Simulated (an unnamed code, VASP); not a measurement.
# GeSe2 in two plane-wave programs, part 2 of 2

Wanted: the spread between two codes on one cell, functional and k mesh. The cell is taken from a series of runs on this material, whose earlier steps may have relaxed, scaled, displaced or heated it; both programs get it as it stands.

VASP 6.6.1 and the unnamed code.

So far: The starting structure; the unnamed code: zone-centre phonons, PBE.

### 3. VASP: zone-centre phonons, PBE

Level of this step: PBE; plane waves and PAW (Ge_d, Se) (VASP).

The same cell, functional, mesh and smearing now go to VASP, with its own data sets.

Lines of VASP's logs that name or quote its potential files are left out.

Input file INCAR:

```
SYSTEM = GeSe2
PREC = Accurate
ENCUT = 500
EDIFF = 1E-08
NELM = 120
ISMEAR = 1
SIGMA = 0.2
LREAL = .FALSE.
ALGO = Normal
GGA = PE
NBANDS = 19
LORBIT = 11
LWAVE = .FALSE.
LCHARG = .FALSE.
ISIF = 2
IBRION = 8
LASPH = .TRUE.
GGA_COMPAT = .FALSE.
NELMDL = -8
KPAR = 2
```

Input file POSCAR:

```
GeSe2
1.0
    3.4987915702      0.0000000000      0.0000000000
   -1.7493957851      3.0606488711      0.0000000000
    0.0000000000      0.0000000000     30.4600000000
Ge Se
1 2
Direct
    0.3335600396      0.6671200791      0.3282994091
    0.6665533136      0.3331066271      0.3837639958
    0.6665533136      0.3331066271      0.2728348223
```

Input file KPOINTS:

```
Automatic mesh
0
Gamma
15 15 1
0 0 0
```

PAW data sets: Ge_d and Se (PBE family, release 64).

Started as:

```bash
> mpirun -np 2 vasp_std
```

Numbers of over 12 decimals in the logs are rounded to 6 here.

The log of the run:

```text
[banner, memory and clock lines left out]
running    2 mpi-ranks, on    1 nodes
 distrk:  each k-point on    1 cores,    2 groups
 distr:  one band on    1 cores,    1 groups

 POSCAR found type information on POSCAR GeSe
 POSCAR found :  2 types and       3 ions
 LDA part: xc-table for (Slater+PW92), standard interpolation
 POSCAR, INCAR and KPOINTS ok, starting setup
 FFT: planning ... GRIDC
 FFT: planning ... GRID_SOFT
 FFT: planning ... GRID
 WAVECAR not read
 entering main loop
       N       E                     dE             d eps       ncg     rms          rms(c)
DAV:   1     0.186959990083E+03    0.18696E+03   -0.10716E+04  2603   0.119E+03
DAV:   2     0.139403483135E+02   -0.17302E+03   -0.16774E+03  3288   0.235E+02
DAV:   3    -0.103255556122E+02   -0.24266E+02   -0.24132E+02  3259   0.106E+02
DAV:   4    -0.111369930773E+02   -0.81144E+00   -0.80919E+00  3356   0.247E+01
DAV:   5    -0.111709861557E+02   -0.33993E-01   -0.33991E-01  3632   0.473E+00
DAV:   6    -0.111713077629E+02   -0.32161E-03   -0.32160E-03  3452   0.415E-01
DAV:   7    -0.111713296587E+02   -0.21896E-04   -0.21896E-04  3795   0.102E-01
DAV:   8    -0.111713300088E+02   -0.35009E-06   -0.34928E-06  3487   0.107E-02    0.433E+00
DAV:   9    -0.110434136292E+02    0.12792E+00   -0.27724E-01  3600   0.558E+00    0.268E+00
DAV:  10    -0.110241286710E+02    0.19285E-01   -0.11970E-01  2680   0.179E+00    0.286E-01
DAV:  11    -0.110239306810E+02    0.19799E-03   -0.98819E-03  2762   0.828E-01    0.184E-01
DAV:  12    -0.110238738125E+02    0.56868E-04   -0.68479E-04  3006   0.173E-01    0.754E-02
DAV:  13    -0.110238960433E+02   -0.22231E-04   -0.25832E-04  3059   0.101E-01    0.256E-02
DAV:  14    -0.110239272690E+02   -0.31226E-04   -0.54187E-05  2724   0.491E-02    0.125E-02
[...]
DAV:  20    -0.110241085263E+02   -0.75114E-05   -0.13622E-07  2591   0.131E-03    0.676E-04
DAV:  21    -0.110241108523E+02   -0.23260E-05   -0.27488E-08  2717   0.100E-03    0.248E-04
DAV:  22    -0.110241120796E+02   -0.12272E-05   -0.32920E-08  2537   0.515E-04    0.167E-04
DAV:  23    -0.110241125645E+02   -0.48493E-06   -0.20320E-09  2682   0.250E-04    0.137E-04
DAV:  24    -0.110241131519E+02   -0.58745E-06   -0.65097E-09  2096   0.257E-04    0.390E-05
DAV:  25    -0.110241132497E+02   -0.97722E-07    0.13216E-09  2612   0.105E-04    0.576E-05
DAV:  26    -0.110241133515E+02   -0.10182E-06    0.10344E-09  2413   0.106E-04    0.130E-05
DAV:  27    -0.110241133583E+02   -0.68567E-08    0.17231E-09  2161   0.472E-05
   1 F= -.11024113E+02 E0= -.11025973E+02  d E =0.557949E-02
 Linear response reoptimize wavefunctions to high precision
DAV:   1    -0.110241133653E+02   -0.69708E-08    0.17162E-09  2318   0.347E-05
DAV:   2    -0.110241133653E+02    0.50932E-10    0.17395E-09  1777   0.197E-05
DAV:   3    -0.110241133653E+02   -0.74579E-10    0.17390E-09  1594   0.145E-05
 Linear response DOF=           6
 Linear response progress:
  Degree of freedom:   1/  6
       N       E                     dE             d eps       ncg     rms          rms(c)
RMM:   1    -0.183209505492E+00   -0.18321E+00    0.66768E+00  4867   0.540E+01
RMM:   2    -0.189085385625E+00   -0.58759E-02   -0.98948E-03  7967   0.733E-01    0.518E-02
RMM:   3    -0.189026334070E+00    0.59052E-04   -0.59212E-04  8409   0.214E-01    0.318E-02
RMM:   4    -0.188766516417E+00    0.25982E-03   -0.76163E-05  8549   0.899E-02    0.316E-03
RMM:   5    -0.188770390024E+00   -0.38736E-05   -0.11702E-05  9154   0.341E-02    0.169E-03
RMM:   6    -0.188780431421E+00   -0.10041E-04   -0.18754E-06  9265   0.133E-02    0.518E-04
RMM:   7    -0.188783911939E+00   -0.34805E-05   -0.56480E-07  9351   0.498E-03    0.220E-04
RMM:   8    -0.188784156609E+00   -0.24467E-06   -0.37573E-07  9239   0.224E-03    0.353E-05
RMM:   9    -0.188784441165E+00   -0.28456E-06   -0.36348E-07  9523   0.913E-04    0.248E-05
RMM:  10    -0.188784534865E+00   -0.93700E-07   -0.15761E-07  9419   0.433E-04    0.534E-06
RMM:  11    -0.188784602433E+00   -0.67568E-07   -0.15191E-07  9777   0.208E-04    0.492E-06
RMM:  12    -0.188784678070E+00   -0.75637E-07   -0.78429E-08  9781   0.109E-04    0.257E-06
RMM:  13    -0.188784641003E+00    0.37067E-07   -0.53586E-08  9207   0.585E-05    0.272E-06
RMM:  14    -0.188784667511E+00   -0.26508E-07   -0.39128E-08  9224   0.332E-05    0.670E-07
RMM:  15    -0.188784666951E+00    0.56010E-09   -0.24254E-08  7071   0.197E-05    0.100E-06
 first order change of Fermi-energy  -0.55082E-06
 force on displaced ion       1 direction 1 :  -3.276   0.001   0.000
 Linear response progress:
  Degree of freedom:   2/  6
       N       E                     dE             d eps       ncg     rms          rms(c)
RMM:   1    -0.183321764281E+00   -0.18332E+00    0.66490E+00  2756   0.539E+01
RMM:   2    -0.189228998643E+00   -0.59072E-02   -0.99720E-03  4504   0.736E-01    0.518E-02
RMM:   3    -0.189172414721E+00    0.56584E-04   -0.61411E-04  4722   0.216E-01    0.318E-02
RMM:   4    -0.188915505738E+00    0.25691E-03   -0.83335E-05  4854   0.914E-02    0.330E-03
RMM:   5    -0.188917357141E+00   -0.18514E-05   -0.16738E-05  5223   0.350E-02    0.168E-03
RMM:   6    -0.188926243201E+00   -0.88861E-05   -0.43601E-06  5242   0.135E-02    0.530E-04
RMM:   7    -0.188929641071E+00   -0.33979E-05   -0.24553E-06  5260   0.509E-03    0.226E-04
[...]
first order change of Fermi-energy  -0.69157E-02
 force on displaced ion       1 direction 2 :  -0.000  -3.137   0.000
 Linear response progress:
  Degree of freedom:   3/  6
       N       E                     dE             d eps       ncg     rms          rms(c)
RMM:   1    -0.210744957216E+00   -0.21074E+00    0.62904E+00  2770   0.544E+01
RMM:   2    -0.216486020534E+00   -0.57411E-02   -0.11586E-02  4469   0.758E-01    0.107E-01
RMM:   3    -0.216243398788E+00    0.24262E-03   -0.77066E-04  4775   0.242E-01    0.715E-02
RMM:   4    -0.216082382071E+00    0.16102E-03   -0.23176E-04  4922   0.111E-01    0.399E-02
RMM:   5    -0.215896062550E+00    0.18632E-03   -0.62521E-05  4901   0.608E-02    0.865E-03
RMM:   6    -0.215910100369E+00   -0.14038E-04   -0.99029E-06  5368   0.216E-02    0.359E-03
RMM:   7    -0.215942038650E+00   -0.31938E-04   -0.31007E-06  5140   0.857E-03    0.898E-04
RMM:   8    -0.215942894577E+00   -0.85593E-06   -0.34787E-07  5178   0.398E-03    0.486E-04
RMM:   9    -0.215944643274E+00   -0.17487E-05   -0.27295E-07  5280   0.196E-03    0.130E-04
RMM:  10    -0.215945792348E+00   -0.11491E-05   -0.58261E-07  5306   0.109E-03    0.812E-05
RMM:  11    -0.215945756158E+00    0.36190E-07   -0.55825E-07  5149   0.660E-04    0.575E-05
RMM:  12    -0.215945904476E+00   -0.14832E-06   -0.53351E-07  5316   0.454E-04    0.228E-05
RMM:  13    -0.215945657695E+00    0.24678E-06   -0.35464E-07  5266   0.279E-04    0.191E-05
RMM:  14    -0.215945759446E+00   -0.10175E-06   -0.27152E-07  5509   0.185E-04    0.841E-06
RMM:  15    -0.215945836551E+00   -0.77105E-07   -0.16676E-07  5334   0.146E-04    0.423E-06
RMM:  16    -0.215945886113E+00   -0.49562E-07   -0.69897E-08  5382   0.877E-05    0.206E-06
RMM:  17    -0.215945902366E+00   -0.16253E-07   -0.58891E-08  5523   0.522E-05    0.143E-06
RMM:  18    -0.215945905079E+00   -0.27125E-08   -0.47180E-08  5294   0.385E-05    0.995E-07
 first order change of Fermi-energy   0.84219E-03
 force on displaced ion       1 direction 3 :  -0.000   0.001  -5.282
 Linear response progress:
  Degree of freedom:   4/  6
       N       E                     dE             d eps       ncg     rms          rms(c)
RMM:   1    -0.739429441077E-01   -0.73943E-01    0.44692E-02  9583   0.128E+00
RMM:   2    -0.737195415690E-01    0.22340E-03   -0.38474E-03  7493   0.327E-01    0.829E-02
RMM:   3    -0.739515111246E-01   -0.23197E-03   -0.15325E-04  7782   0.728E-02    0.444E-02
RMM:   4    -0.742552765867E-01   -0.30377E-03   -0.44969E-05  8526   0.407E-02    0.610E-03
RMM:   5    -0.742627957292E-01   -0.75191E-05   -0.17402E-06  8858   0.867E-03    0.214E-03
RMM:   6    -0.742591822800E-01    0.36134E-05   -0.59534E-08  8808   0.253E-03    0.938E-04
RMM:   7    -0.742608692441E-01   -0.16870E-05    0.41682E-08  8824   0.911E-04    0.611E-04
RMM:   8    -0.742642198922E-01   -0.33506E-05    0.16552E-07  8783   0.572E-04    0.116E-04
RMM:   9    -0.742648961924E-01   -0.67630E-06    0.65687E-08  9133   0.169E-04    0.428E-05
RMM:  10    -0.742647812039E-01    0.11499E-06    0.13237E-08  8865   0.751E-05    0.849E-06
RMM:  11    -0.742648385710E-01   -0.57367E-07   -0.13223E-08  9486   0.226E-05    0.485E-06
RMM:  12    -0.742648803928E-01   -0.41822E-07   -0.18157E-09  8778   0.972E-06    0.103E-06
RMM:  13    -0.742648817127E-01   -0.13199E-08    0.30720E-09  7475   0.238E-06    0.361E-07
 first order change of Fermi-energy  -0.53993E-04
 force on displaced ion       2 direction 1 :   0.168   0.007   0.000
 Linear response progress:
  Degree of freedom:   5/  6
       N       E                     dE             d eps       ncg     rms          rms(c)
RMM:   1    -0.743288151321E-01   -0.74329E-01    0.44260E-02  5418   0.128E+00
RMM:   2    -0.740063202916E-01    0.32249E-03   -0.39574E-03  4271   0.331E-01    0.834E-02
RMM:   3    -0.742395915429E-01   -0.23327E-03   -0.15038E-04  4402   0.720E-02    0.447E-02
RMM:   4    -0.745448109712E-01   -0.30522E-03   -0.47056E-05  4886   0.409E-02    0.695E-03
RMM:   5    -0.745496178975E-01   -0.48069E-05   -0.24376E-06  4909   0.867E-03    0.463E-03
RMM:   6    -0.745494577655E-01    0.16013E-06   -0.60950E-07  4895   0.472E-03    0.122E-03
RMM:   7    -0.745494199454E-01    0.37820E-07   -0.41639E-09  5054   0.122E-03    0.521E-04
RMM:   8    -0.745543654986E-01   -0.49456E-05   -0.40102E-08  4929   0.667E-04    0.865E-05
RMM:   9    -0.745545933411E-01   -0.22784E-06   -0.76825E-09  5054   0.171E-04    0.328E-05
RMM:  10    -0.745544839723E-01    0.10937E-06    0.87809E-10  4990   0.786E-05    0.909E-06
RMM:  11    -0.745545244841E-01   -0.40512E-07   -0.99881E-09  5211   0.222E-05    0.420E-06
RMM:  12    -0.745545661617E-01   -0.41678E-07   -0.21211E-09  4978   0.125E-05    0.115E-06
RMM:  13    -0.745545730461E-01   -0.68844E-08   -0.31305E-09  4689   0.449E-06    0.812E-07
 first order change of Fermi-energy   0.34069E-02
 force on displaced ion       2 direction 2 :  -0.000   0.231   0.047
 Linear response progress:
  Degree of freedom:   6/  6
       N       E                     dE             d eps       ncg     rms          rms(c)
RMM:   1    -0.122968522395E+00   -0.12297E+00    0.58603E-02  5058   0.151E+00
RMM:   2    -0.121042945598E+00    0.19256E-02   -0.60878E-03  4563   0.368E-01    0.907E-02
RMM:   3    -0.121066065399E+00   -0.23120E-04   -0.15687E-04  4770   0.683E-02    0.539E-02
RMM:   4    -0.121096293058E+00   -0.30228E-04   -0.94897E-05  4780   0.377E-02    0.378E-02
RMM:   5    -0.121094939148E+00    0.13539E-05   -0.24019E-05  4852   0.222E-02    0.758E-03
RMM:   6    -0.121109432850E+00   -0.14494E-04   -0.76098E-07  4636   0.681E-03    0.251E-03
RMM:   7    -0.121109199384E+00    0.23347E-06   -0.19615E-07  4934   0.286E-03    0.510E-04
RMM:   8    -0.121109600595E+00   -0.40121E-06   -0.10944E-08  4679   0.151E-03    0.290E-04
RMM:   9    -0.121111431999E+00   -0.18314E-05   -0.31440E-08  4988   0.842E-04    0.144E-04
RMM:  10    -0.121112756895E+00   -0.13249E-05   -0.22913E-08  4776   0.610E-04    0.891E-05
RMM:  11    -0.121113594878E+00   -0.83798E-06   -0.21336E-08  4959   0.394E-04    0.585E-05
RMM:  12    -0.121113936432E+00   -0.34155E-06    0.26743E-08  4857   0.265E-04    0.252E-05
RMM:  13    -0.121114026349E+00   -0.89917E-07    0.40283E-08  5167   0.141E-04    0.151E-05
RMM:  14    -0.121114020026E+00    0.63231E-08   -0.80668E-08  5211   0.881E-05    0.718E-06
 first order change of Fermi-energy  -0.41033E+00
 force on displaced ion       2 direction 3 :  -0.000   0.042  -6.045
 Linear response finished
```

Parts of OUTCAR (step 3):

```text
ion  position               nearest neighbor table
   1  0.334  0.667  0.328-   2 2.64   2 2.64   3 2.64   3 2.64   2 2.65   3 2.65
   2  0.667  0.333  0.384-   1 2.64   1 2.64   1 2.65
   3  0.667  0.333  0.273-   1 2.64   1 2.64   1 2.65

  LATTYP: Found a base centered orthorhombic cell.
 ALAT       =     3.4987915702
 B/A-ratio  =     1.7495462703
 C/A-ratio  =     8.7058629784

 Subroutine GETGRP returns: Found  4 space group operations
 (whereof  2 operations were pure point group operations)

The static configuration has the point symmetry C_1h.
 The point group associated with its full space group is C_2v.

 Found     64 irreducible k-points:

   k-points           NKPTS =     64   k-points in BZ     NKDIM =     64   number of bands    NBANDS=     19

   dimension x,y,z NGX =    28 NGY =   28 NGZ =  224
   dimension x,y,z NGXF=    56 NGYF=   56 NGZF=  448

   ENCUT  =  500.0 eV  36.75 Ry    6.06 a.u.   6.38  6.43 55.54*2*pi/ulx,y,z

   NELECT =      26.0000    total number of electrons

 k-points in reciprocal lattice and weights: Automatic mesh
   0.00000000  0.00000000  0.00000000       0.004
   0.06666667  0.00000000  0.00000000       0.018
   0.13333333 -0.00000000  0.00000000       0.018
   0.20000000  0.00000000  0.00000000       0.018
   0.26666667 -0.00000000  0.00000000       0.018
   0.33333333 -0.00000000  0.00000000       0.018
   0.40000000 -0.00000000  0.00000000       0.018
   0.46666667 -0.00000000  0.00000000       0.018
   0.00000000  0.06666667  0.00000000       0.009
[...]
0.00000000  0.46666667  0.00000000       0.009
   0.06666667  0.46666667  0.00000000       0.009

 average (electrostatic) potential at core
       1 -83.1190       2 -61.6961       3 -61.6961

  Total        0.4605290      0.1499175      0.0368851      0.0000000      0.0000000      0.0000000
  in kB        2.2620700      0.7363792      0.1811758      0.0000000      0.0000000      0.0000000
  external PRESSURE =       1.0598750 kB  Pullay stress =       0.0000000 kB

  energy-cutoff  :      500.00
  volume of cell :      326.18
      direct lattice vectors                 reciprocal lattice vectors
     3.498791570  0.000000000  0.000000000     0.285812967  0.163364052  0.000000000
    -1.749395785  3.060648871  0.000000000     0.000000000  0.326728103  0.000000000
     0.000000000  0.000000000 30.460000000     0.000000000  0.000000000  0.032829941

 POSITION                                       TOTAL-FORCE (eV/Angst)
 -----------------------------------------------------------------------------------
      0.00000      2.04182     10.00000         0.000000      0.000497      0.000000
      1.74940      1.01952     11.68945         0.000000     -0.000249      0.015955
      1.74940      1.01952      8.31055         0.000000     -0.000249     -0.015955
 -----------------------------------------------------------------------------------
    total drift:                               -0.000001      0.000470     -0.000134

 Eigenvectors and eigenvalues of the dynamical matrix
 ----------------------------------------------------

   1 f  =    5.396665 THz    33.908249 2PiTHz  180.013382 cm-1    22.318805 meV
             X         Y         Z           dx          dy          dz
      0.000000  2.041820 10.000000    -0.000000   -0.020319    0.000000
      1.749396  1.019522 11.689451     0.000000    0.009969   -0.706891
      1.749396  1.019522  8.310549     0.000000    0.009969    0.706891

   2 f  =    5.107405 THz    32.090773 2PiTHz  170.364696 cm-1    21.122521 meV
             X         Y         Z           dx          dy          dz
      0.000000  2.041820 10.000000    -0.000000    0.000000    0.825541
      1.749396  1.019522 11.689451     0.000000    0.003460   -0.399035
      1.749396  1.019522  8.310549     0.000000   -0.003460   -0.399035

   3 f  =    4.031079 THz    25.328015 2PiTHz  134.462314 cm-1    16.671195 meV
             X         Y         Z           dx          dy          dz
      0.000000  2.041820 10.000000     0.823802    0.000000    0.000000
      1.749396  1.019522 11.689451    -0.400843   -0.000000   -0.000000
      1.749396  1.019522  8.310549    -0.400843   -0.000000    0.000000

   4 f  =    3.946018 THz    24.793562 2PiTHz  131.624993 cm-1    16.319412 meV
             X         Y         Z           dx          dy          dz
      0.000000  2.041820 10.000000    -0.000000    0.822972    0.000000
      1.749396  1.019522 11.689451     0.000000   -0.401314   -0.017488
      1.749396  1.019522  8.310549     0.000000   -0.401314    0.017488

   5 f/i=    0.019046 THz     0.119668 2PiTHz    0.635299 cm-1     0.078767 meV
             X         Y         Z           dx          dy          dz
      0.000000  2.041820 10.000000    -0.000000   -0.000000   -0.564324
      1.749396  1.019522 11.689451    -0.000000   -0.000667   -0.583754
      1.749396  1.019522  8.310549    -0.000000    0.000667   -0.583754

   6 f/i=    0.027608 THz     0.173465 2PiTHz    0.920898 cm-1     0.114177 meV
             X         Y         Z           dx          dy          dz
      0.000000  2.041820 10.000000     0.566877    0.000000   -0.000000
      1.749396  1.019522 11.689451     0.582516    0.000000   -0.000000
      1.749396  1.019522  8.310549     0.582516    0.000000   -0.000000

   7 f/i=    0.031077 THz     0.195263 2PiTHz    1.036620 cm-1     0.128524 meV
             X         Y         Z           dx          dy          dz
      0.000000  2.041820 10.000000    -0.000000    0.567719   -0.000000
      1.749396  1.019522 11.689451    -0.000000    0.582106    0.000050
      1.749396  1.019522  8.310549    -0.000000    0.582106   -0.000050

   8 f/i=    2.502349 THz    15.722722 2PiTHz   83.469376 cm-1    10.348879 meV
             X         Y         Z           dx          dy          dz
      0.000000  2.041820 10.000000    -0.000000   -0.000000    0.000000
      1.749396  1.019522 11.689451     0.707107    0.000000   -0.000000
      1.749396  1.019522  8.310549    -0.707107   -0.000000    0.000000

   9 f/i=    2.539908 THz    15.958715 2PiTHz   84.722226 cm-1    10.504213 meV
             X         Y         Z           dx          dy          dz
      0.000000  2.041820 10.000000    -0.000000    0.000000    0.004572
      1.749396  1.019522 11.689451     0.000000   -0.707098   -0.001401
      1.749396  1.019522  8.310549    -0.000000    0.707098   -0.001401

 ELASTIC MODULI CONTR FROM IONIC RELAXATION (kBar)
 Direction    XX          YY          ZZ          XY          YZ          ZX
 --------------------------------------------------------------------------------
 XX         -16.7517    -13.2276    -64.3067     -0.0000     -0.0000      0.0000
 YY         -13.2276    -12.9708    -56.9172     -0.0000      0.0000      0.0000
 ZZ         -64.3067    -56.9172   -261.7818     -0.0000      0.0000      0.0000
 XY          -0.0000     -0.0000     -0.0000     -0.1899      0.0000     -0.0000
 YZ           0.0000      0.0000      0.0000      0.0000     -0.0055     -0.0000
 ZX           0.0000      0.0000      0.0000     -0.0000     -0.0000      0.0000
 --------------------------------------------------------------------------------
```

### 4. Comparison

Known differences besides the potentials themselves: the unnamed code cuts the interaction across the vacuum, VASP repeats the sheet without a dipole correction; the data sets hold 46 valence electrons in the unnamed code (on its PAW soft_1 files) and 26 in VASP; the cutoff is 420 eV in the unnamed code and 500 eV in VASP. Total energies have different zeros and are not compared.

Compared:

```
                                              quantity  unnamed  VASP  difference
optical mode 1 (imaginary, printed as negative) (cm⁻¹)   -84.6  -84.7        +0.1
optical mode 2 (imaginary, printed as negative) (cm⁻¹)   -83.3  -83.5        +0.2
                                 optical mode 3 (cm⁻¹)   132.8  131.6     +0.89 %
                                 optical mode 4 (cm⁻¹)   135.5  134.5     +0.76 %
                                 optical mode 5 (cm⁻¹)   170.7  170.4     +0.17 %
                                 optical mode 6 (cm⁻¹)   179.3  180.0     -0.37 %
```

Modes are paired by rising frequency, not by their patterns, so a pair may set unlike modes beside each other; they are those without the splitting of longitudinal modes. Where the cell holds vacuum, a pressure given here is an average over it and none of the material.

### 5. Results

```
r.m.s. difference of the optical zone-centre modes, each program's sorted by frequency (zone-centre phonons, PBE) : 0.71 cm⁻¹
difference in optical mode 3 (zone-centre phonons, PBE)                                                           : +0.9 %
```

What this shows: The r.m.s. difference of the optical zone-centre modes, each program's sorted by frequency is 0.71 cm⁻¹ (zone-centre phonons, PBE). The data sets hold unlike numbers of valence electrons (46 in the unnamed code and 26 in VASP), so part of the differences may come from the potentials. Among the rows given in per cent, the largest difference of the zone-centre phonons, PBE pair is in optical mode 3, +0.9 %. How closely two codes agree says nothing of how well the functional describes the real material.

[Lines on the potential files, build, host, timing and source positions are cut from VASP's logs without a mark.]

[Logs are printed without paths, hosts, clocks, repeated set-up lines and the standing remarks that a program may print on its own settings, such as how far it seeks lower states.]

[Hosts, paths, dates, database ids (printed as entryN), source tags and the programs' standing remarks are cut or masked in the printed files.]

[VASP runs that did not converge can be left out without a line of their own.]
